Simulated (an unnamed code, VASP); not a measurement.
# Cross-check of InP (F-43m) between VASP and the unnamed code

Wanted: the spread between two codes on one cell, functional and k mesh. The cell is taken from a series of runs on this material, whose earlier steps may have relaxed, scaled, displaced or heated it; both programs get it as it stands.

Program: the unnamed code. Level of theory: plane waves, with VASP 6.6.1 beside it; r2SCAN. Results are calculated unless marked as measured.

### Step 1. Set-up

The structure is cubic, space group F-43m (No. 216). The conventional cell has a = 5.908 Å, b = 5.908 Å, c = 5.908 Å, α = 90.00°, β = 90.00°, γ = 90.00°. Nearest to In lie 4 P at 2.56 Å. Nearest to P lie 4 In at 2.56 Å. Farther neighbours are not listed.

Coordinates:

```
In P
1.0
     0.00000    2.95378    2.95378
     2.95378    0.00000    2.95378
     2.95378    2.95378    0.00000
In P
1 1
Direct
  0.00000 0.00000 0.00000
  0.25000 0.25000 0.25000
```

### Step 2. VASP: single point, r2SCAN

A single point takes one fixed geometry, so differences don't come from the geometry; what else differs is listed under the comparison.

Lines of VASP's logs that name or quote its potential files are left out.

INCAR

```
SYSTEM = InP
PREC = Accurate
ENCUT = 440
EDIFF = 1E-06
NELM = 120
ISMEAR = -1
SIGMA = 0.01
LREAL = .FALSE.
ALGO = Normal
METAGGA = R2SCAN
LASPH = .TRUE.
NBANDS = 15
LORBIT = 11
LWAVE = .FALSE.
LCHARG = .FALSE.
ISIF = 2
GGA_COMPAT = .FALSE.
EFERMI = MIDGAP
LMIXTAU = .TRUE.
```

POSCAR

```
InP
1.0
    0.0000000000      2.9537773280      2.9537773280
    2.9537773280      0.0000000000      2.9537773280
    2.9537773280      2.9537773280      0.0000000000
In P
1 1
Direct
    0.0000000000      0.0000000000      0.0000000000
    0.2500000000      0.2500000000      0.2500000000
```

KPOINTS

```
Automatic mesh
0
Gamma
8 8 8
0 0 0
```

PAW data sets: In_d and P (PBE family, release 64).

Command:

```sh
$ mpirun -np 1 vasp_std
```

Numbers of over 12 decimals in the logs are rounded to 6 here.

The program printed:

```text
[banner, memory and clock lines left out]
running    1 mpi-ranks, on    1 nodes
 distrk:  each k-point on    1 cores,    1 groups
 distr:  one band on    1 cores,    1 groups

 POSCAR found type information on POSCAR InP
 POSCAR found :  2 types and       2 ions
|                                                                             |
|               ----> ADVICE to this user running VASP <----                  |
|                                                                             |
|     You enforced a specific xc type in the INCAR file but a different       |
|     [... a line on the potential file left out ...]
|     I HOPE YOU KNOW WHAT YOU ARE DOING!                                     |
|                                                                             |

 LDA part: xc-table for (None), standard interpolation
 POSCAR, INCAR and KPOINTS ok, starting setup
 FFT: planning ... GRIDC
 FFT: planning ... GRID_SOFT
 FFT: planning ... GRID
 WAVECAR not read
 entering main loop
       N       E                     dE             d eps       ncg     rms          rms(c)
DAV:   1     0.817696024048E+02    0.81770E+02   -0.78548E+03   877   0.119E+03
DAV:   2    -0.285990073780E+02   -0.11037E+03   -0.10627E+03   940   0.293E+02
DAV:   3    -0.357024853511E+02   -0.71035E+01   -0.70710E+01  1122   0.782E+01
DAV:   4    -0.358948195816E+02   -0.19233E+00   -0.19229E+00  1168   0.138E+01
DAV:   5    -0.359024764741E+02   -0.76569E-02   -0.76567E-02  1285   0.227E+00    0.725E+00
DAV:   6    -0.322833844676E+02    0.36191E+01   -0.20953E+00  1073   0.334E+01    0.393E+00
DAV:   7    -0.323005454699E+02   -0.17161E-01   -0.64284E-01   975   0.110E+01    0.234E+00
DAV:   8    -0.322249543409E+02    0.75591E-01   -0.32893E-01   877   0.693E+00    0.133E+00
DAV:   9    -0.322332115215E+02   -0.82572E-02   -0.26230E-01   870   0.507E+00    0.549E-01
DAV:  10    -0.321985335113E+02    0.34678E-01   -0.29105E-02   884   0.157E+00    0.211E-01
DAV:  11    -0.322951266461E+02   -0.96593E-01   -0.64063E-02   877   0.232E+00    0.183E-01
DAV:  12    -0.322933998358E+02    0.17268E-02   -0.22095E-03  1237   0.503E-01    0.747E-02
DAV:  13    -0.322965411428E+02   -0.31413E-02   -0.16430E-03   912   0.407E-01    0.595E-02
DAV:  14    -0.322962751356E+02    0.26601E-03   -0.22434E-04  1101   0.178E-01    0.402E-02
DAV:  15    -0.322966174721E+02   -0.34234E-03   -0.18168E-04   891   0.140E-01    0.175E-02
DAV:  16    -0.322966282290E+02   -0.10757E-04   -0.13543E-05  1087   0.347E-02    0.151E-02
DAV:  17    -0.322966311088E+02   -0.28798E-05   -0.83257E-07   857   0.994E-03    0.193E-02
DAV:  18    -0.322966311848E+02   -0.76054E-07   -0.16862E-06   939   0.129E-02
   1 F= -.32296631E+02 E0= -.32296631E+02  d E =0.000000E+00
```

Hardware: 1 MPI rank of AMD EPYC 7R43 (Zen 3), shared host.

Parts of OUTCAR (step 2):

```text
ion  position               nearest neighbor table
   1  0.000  0.000  0.000-   2 2.56   2 2.56   2 2.56   2 2.56
   2  0.250  0.250  0.250-   1 2.56   1 2.56   1 2.56   1 2.56

  LATTYP: Found a face centered cubic cell.
 ALAT       =     5.9075546560

 Subroutine GETGRP returns: Found 24 space group operations
 (whereof 24 operations were pure point group operations)

The static configuration has the point symmetry T_d .

 Found     29 irreducible k-points:

   k-points           NKPTS =     29   k-points in BZ     NKDIM =     29   number of bands    NBANDS=     15

   dimension x,y,z NGX =    30 NGY =   30 NGZ =   30
   dimension x,y,z NGXF=    60 NGYF=   60 NGZF=   60

   ENCUT  =  440.0 eV  32.34 Ry    5.69 a.u.   7.14  7.14  7.14*2*pi/ulx,y,z

   NELECT =      18.0000    total number of electrons

 k-points in reciprocal lattice and weights: Automatic mesh
   0.00000000  0.00000000  0.00000000       0.002
   0.12500000  0.00000000  0.00000000       0.016
   0.25000000  0.00000000  0.00000000       0.016
   0.37500000  0.00000000  0.00000000       0.016
   0.50000000  0.00000000  0.00000000       0.008
   0.12500000  0.12500000  0.00000000       0.012
   0.25000000  0.12500000  0.00000000       0.047
   0.37500000  0.12500000  0.00000000       0.047
   0.50000000  0.12500000  0.00000000       0.047
[...]
-0.37500000  0.50000000  0.12500000       0.023
  -0.25000000  0.50000000  0.25000000       0.012

 average (electrostatic) potential at core
       1-101.4617       2 -85.9787

 E-fermi :   5.2689

 k-point     1 :       0.0000    0.0000    0.0000
  band No.  band energies     occupation
    ...
      5      -9.6917      2.00000
      6      -7.0816      2.00000
      7       4.7540      2.00000
      8       4.7540      2.00000
      9       4.7540      2.00000
     10       5.7839      0.00000
     11       9.1934      0.00000
     12       9.1934      0.00000
     13       9.1934      0.00000
     14      13.7555      0.00000
    ...

 k-point     2 :       0.1250    0.0000    0.0000
  band No.  band energies     occupation
    ...
      5      -9.6915      2.00000
      6      -6.9001      2.00000
      7       3.2576      2.00000
      8       4.5700      2.00000
      9       4.5700      2.00000
     10       6.6946      0.00000
     11       9.3377      0.00000
     12       9.4736      0.00000
     13       9.4736      0.00000
     14      13.9963      0.00000
    ...

 k-point     3 :       0.2500    0.0000    0.0000
  band No.  band energies     occupation
    ...
      5      -9.6891      2.00000
      6      -6.3959      2.00000
      7       1.3160      2.00000
      8       4.1990      2.00000
      9       4.1990      2.00000
     10       6.8589      0.00000
     11       9.9014      0.00000
     12       9.9014      0.00000
     13      10.4378      0.00000
     14      13.7774      0.00000
    ...

  Total       -0.0209160     -0.0209160     -0.0209160      0.0000000      0.0000000     -0.0000000
  in kB       -0.6501678     -0.6501678     -0.6501678      0.0000000      0.0000000     -0.0000000
  external PRESSURE =      -0.6501678 kB  Pullay stress =       0.0000000 kB

  energy-cutoff  :      440.00
  volume of cell :       51.54
      direct lattice vectors                 reciprocal lattice vectors
     0.000000000  2.953777328  2.953777328    -0.169274778  0.169274778  0.169274778
     2.953777328  0.000000000  2.953777328     0.169274778 -0.169274778  0.169274778
     2.953777328  2.953777328  0.000000000     0.169274778  0.169274778 -0.169274778

 POSITION                                       TOTAL-FORCE (eV/Angst)
 -----------------------------------------------------------------------------------
      0.00000      0.00000      0.00000         0.000000      0.000000      0.000000
      1.47689      1.47689      1.47689        -0.000000     -0.000000     -0.000000
 -----------------------------------------------------------------------------------
    total drift:                               -0.000000     -0.000000     -0.000000

  FREE ENERGIE OF THE ION-ELECTRON SYSTEM (eV)
  ---------------------------------------------------
  free  energy   TOTEN  =       -32.2966311848 eV

  energy  without entropy=      -32.2966311848  energy(sigma->0) =      -32.29663118

 total charge
# of ion       s       p       d       tot
------------------------------------------
    1        0.816   0.780   9.900  11.495
    2        1.018   1.504   0.000   2.522
--------------------------------------------------
tot          1.834   2.283   9.900  14.017

[... 3 further parts left out ...]
```

The run ends at a pressure of -0.07 GPa.

### Step 3. The unnamed code: single point, r2SCAN

The unnamed code runs on its PAW soft_1 files.

The same cell, functional, mesh and smearing now go to the unnamed code.

input.yaml

```yaml
crystal:
  lattice:
    - [0.0, 2.953777328, 2.953777328]
    - [2.953777328, 0.0, 2.953777328]
    - [2.953777328, 2.953777328, 0.0]
  atoms:
    - { symbol: In, position: [0.0, 0.0, 0.0] }
    - { symbol: P, position: [0.25, 0.25, 0.25] }
basis:
  ecutwfc: 500
  xc_grid: 2
hamiltonian:
  xc: r2scan
  pseudopotentials: { kind: paw, paw: { folder: soft_1 } }
kpoints:
  mp_grid: { grid: [8, 8, 8] }
scf:
  occupations: { method: fermi_dirac, width: 0.01 }
  max_iter: 100
  lower_state_search: "off"
checkpoint:
  write: "../dense.run"
  compress: false
  write_wavefunctions: false
  write_every: 100000
```

Command:

```sh
$ dft run input.yaml --threads 32 --pin off --max-ram 84787MiB --backend cuda --events-out ev --progress --plain --runs-dir out --max-vram 78GiB
```

The program printed:

```text
Engine: dft, aarch64-unknown-linux-gnu
Pseudopotentials: kind: paw
Pseudopotential: In, paw, valence charge 13, recommended cutoff 500 eV (meta_gga), soft_1/In.paw
Pseudopotential: P, paw, valence charge 5, recommended cutoff 500 eV (meta_gga), soft_1/P.paw
Functional definition: r2SCAN
  parameter k0 = 0.174
  parameter k1 = 0.065
  parameter a1 = 4.9479
  exchange = r2scan_x(k0 = k0, k1 = k1, a1 = a1)
  correlation = r2scan_c
device memory: the entry about to start is reckoned to put 1.0 GiB on a device that reports 182.4 GiB free (of which the cap on the GPU budget leaves the run 78.0 GiB)
GPU FFT provider: cuFFT
GPU libraries: cuBLAS 13.8.1, cuFFT 12.4.0, cuSOLVER 12.3.2
GPU matrix products: emulated (plane waves: as basis.precision tells), large ones in fixed point in workspaces of 1.00 GiB
Crystal: 2 atoms, lattice volume = 51.542 Å³
Basis set: ecut = 500 eV, 1363 PW (Γ), exchange–correlation on 64×64×64 points (8 copies of the dense FFT grid, shifted against one another)
Bands: 13, of which v1, the nominal top of the filled ones, is band 9 counted from 1 (8 counted from 0)
Symmetry: 24 space group operations
Space group: F-43m (ITA 216), of the structure as read, at distance tolerance 3.7e-5 Å
k-points: 29 of 512 (time reversal used)
Non-local potential: In, projectors of the file, l = 0: 2, l = 1: 2, l = 2: 2, l = 3: 1
Non-local potential: P, projectors of the file, l = 0: 2, l = 1: 2, l = 2: 1
PAW form: soft (Blöchl's): semilocal exchange-correlation on the pseudo side does not see the compensation charge
PAW frozen core: In, regenerated for the run's functional (the file was generated under x = pbe(κ = 0.804, μ = 0.219515), c = pbe(β = 0.066725))
PAW frozen core: P, regenerated for the run's functional (the file was generated under x = pbe(κ = 0.804, μ = 0.219515), c = pbe(β = 0.066725))
PAW one-centre angular grid: In, 590 points (default); XC on 160 Gauss nodes
PAW one-centre angular grid: P, 302 points (default); XC on 160 Gauss nodes
Initial density: superposition of atomic densities (chi_scale 0.1, normalization cell, long waves kept (reshape's long-wave potential 0.00 eV rms))
Initial wavefunctions: pseudopotential atomic-orbital guess
GPU buffer pool allocated for 32768 grid points (all kernels)
GPU transforms: local potential: pruned to the plane-wave sphere, on 30×32×32; band sums: pruned to the plane-wave sphere, on 32×32×32
Functional: x = r2scan, c = r2scan; τ floored in thin density (d = 2e-4 eV/Å³)
SCF iter   1: F=-6371.595476 eV  HF=-6371.882611 eV  |Δ(HF+E_count)|=         —  Δρ=3.50e-2  dr2=7.93e-1  dr2_τ=2.23e-2  Hψ=2862
preconditioner: auto → none  [insulator: Δε(μ)=1.135 eV  Ē_g=15.231 eV  σ=0.010 eV  W_gap=1.00  n_scr=14 (ndim 8)  ℏωp=21.9 eV  f_vac=0.000  D(μ)=0.00/eV (n_scr^D=0)  ε∞_Penn≈3.1]
SCF iter   2: F=-6371.794726 eV  HF=-6371.784693 eV  |Δ(HF+E_count)|=   9.79e-2  Δρ=1.65e-2  dr2=8.61e-2  dr2_τ=1.93e-3  Hψ=965
SCF iter   3: F=-6371.798846 eV  HF=-6371.799197 eV  |Δ(HF+E_count)|=   1.45e-2  Δρ=5.89e-3  dr2=1.34e-2  dr2_τ=5.00e-4  Hψ=810
SCF iter   4: F=-6371.800378 eV  HF=-6371.800542 eV  |Δ(HF+E_count)|=   1.35e-3  Δρ=8.20e-4  dr2=2.46e-4  dr2_τ=1.05e-5  Hψ=886
SCF iter   5: F=-6371.800467 eV  HF=-6371.800464 eV  |Δ(HF+E_count)|=   7.84e-5  Δρ=1.73e-4  dr2=6.34e-6  dr2_τ=4.16e-7  Hψ=872
SCF iter   6: F=-6371.800513 eV  HF=-6371.800513 eV  |Δ(HF+E_count)|=   4.88e-5  Δρ=2.66e-5  dr2=6.10e-7  dr2_τ=4.17e-9  Hψ=588
SCF iter   7: F=-6371.800513 eV  HF=-6371.800513 eV  |Δ(HF+E_count)|=   4.85e-8  Δρ=3.95e-6  dr2=1.22e-8  dr2_τ=8.63e-11  Hψ=855
SCF 1 converged in 7 iterations: F = -6371.800513 eV  dr2 = 1.22e-8
  greatest PAW one-centre occupation: 0.981 electrons in one spin orbital (limit 2), on the In atom at site 0 (counted from 0), in its partial waves of l = 2
SCF converged after 7 iterations
Free energy (F): -6371.800513 eV
Harris-Foulkes:  -6371.800513 eV  (|F-HF|=2.90e-9)
Internal energy: -6371.800513 eV  (E = F + TS)
E sigma→0 (E₀):  -6371.800513 eV
Fermi energy:    7.069899 eV
--- Per-component energies (eV) ---
  E_band       = -65.324372
  E_kinetic    = 286.783353
  E_local      = -1346.473253  (includes V_loc(G=0)·N_el)
  E_nonlocal   = 359.181339
  E_hartree    = 540.792267
  E_xc         = -199.142797
  E_vxc        = -159.176175  (∫ρ·V_xc dr)
  E_paw        = -4802.727592  (= ΣΔE_a)
  E_vpaw       = -296.578551  (= ΣTr[D̂ρ^β])
  E_aug_tail   = -0.000078  (compensation charges beyond the density's cutoff)
  E_vtau       = 9.354732  (kinetic-family band-sum trace: ∫τ·v_τ [+ j·A + Jᵃ·Aᵃ] dr)
  E_ewald      = -1211.088459
  E_core_change = 0.874707  (= ΣΔE_core)
  E_smearing   = -0.000000  (= −TS)
  E_closure    = -0.000000  (closes the sum)
  Σ components = -6371.800513   (vs F -6371.800513, Δ=0.00e0)
```

The job ended after 1.4 s (1 × NVIDIA GB200 (shared by up to 2 runs) with 32 threads of Arm Neoverse V2, shared host; peak memory 1.1 GiB).

The column dr2 measures how far the density is from self-consistency, as an energy; F and HF (Harris–Foulkes) agree once it is small.

### Step 4. Side by side

Known differences besides the potentials themselves: VASP keeps PBE cores, the unnamed code makes them for the functional; the cutoff is 500 eV in the unnamed code and 440 eV in VASP. Total energies have different zeros and are not compared.

The two programs side by side:

```
              quantity  unnamed  VASP  difference
gap on the k mesh (eV)   1.022  1.030      -0.008
```

A gap on the mesh is an upper bound, since the band edges may lie between its points.

### Step 5. Summary of results

* difference in gap on the k mesh (single point, r2SCAN): -0.0076 eV

**Reading.** The difference in gap on the k mesh is -0.0076 eV (single point, r2SCAN), within the 0.08 eV picked in this series as the mark of a large difference. Such differences can come from data sets, numerical settings and the points named under the comparisons, not from the functional's error against experiment.

[Lines on the potential files, build, host, timing and source positions are cut from VASP's logs without a mark.]

[Logs are printed without paths, hosts, clocks, repeated set-up lines and the standing remarks that a program may print on its own settings, such as how far it seeks lower states.]

[Hosts, paths, dates, database ids (printed as entryN), source tags and the programs' standing remarks are cut or masked in the printed files.]

[VASP runs that did not converge can be left out without a line of their own.]
